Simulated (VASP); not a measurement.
OSZICAR of a VASP run on CsI (CsCl type):

### OSZICAR
```
       N       E                     dE             d eps       ncg     rms          rms(c)
DAV:   1     0.982151508676E+02    0.98215E+02   -0.60066E+03   480   0.107E+03
DAV:   2     0.302984851685E+01   -0.95185E+02   -0.90598E+02   728   0.164E+02
DAV:   3    -0.512991525294E+01   -0.81598E+01   -0.81383E+01   600   0.564E+01
DAV:   4    -0.525646904989E+01   -0.12655E+00   -0.12652E+00   572   0.868E+00
DAV:   5    -0.525826953678E+01   -0.18005E-02   -0.18004E-02   596   0.109E+00    0.182E+00
DAV:   6    -0.509855232871E+01    0.15972E+00   -0.21736E-01   544   0.207E+00    0.141E+00
DAV:   7    -0.506954325012E+01    0.29009E-01   -0.21993E-01   576   0.223E+00    0.781E-01
DAV:   8    -0.508042150219E+01   -0.10878E-01   -0.23018E-02   548   0.108E+00    0.112E-01
DAV:   9    -0.508149547477E+01   -0.10740E-02   -0.27071E-03   564   0.343E-01    0.853E-02
DAV:  10    -0.508178802453E+01   -0.29255E-03   -0.53830E-04   548   0.207E-01    0.308E-02
DAV:  11    -0.508178984008E+01   -0.18156E-05   -0.33409E-05   592   0.317E-02    0.146E-02
DAV:  12    -0.508179659739E+01   -0.67573E-05   -0.17539E-05   528   0.385E-02    0.133E-03
DAV:  13    -0.508179680101E+01   -0.20362E-06   -0.14849E-07   532   0.300E-03    0.143E-03
DAV:  14    -0.508179707951E+01   -0.27851E-06   -0.24327E-07   528   0.485E-03    0.338E-04
DAV:  15    -0.508179706804E+01    0.11474E-07   -0.63451E-09   376   0.624E-04
   1 F= -.50817971E+01 E0= -.50817971E+01  d E =0.000000E+00
```

Q: Which electronic solver shows in the log?

A: It is blocked Davidson (ALGO = Normal, or the opening steps of other solvers). The INCAR had ALGO = Normal.

Q: Can the final energy be trusted as converged?

A: The run converged. It stopped with EDIFF = 1E-7, NELM = 100 (RPBE GGA, plane waves, VASP's PBE PAW potentials (set 64)).

The compound is CsI in the CsCl type structure. It was relaxed first, which changed the volume by +21 %.
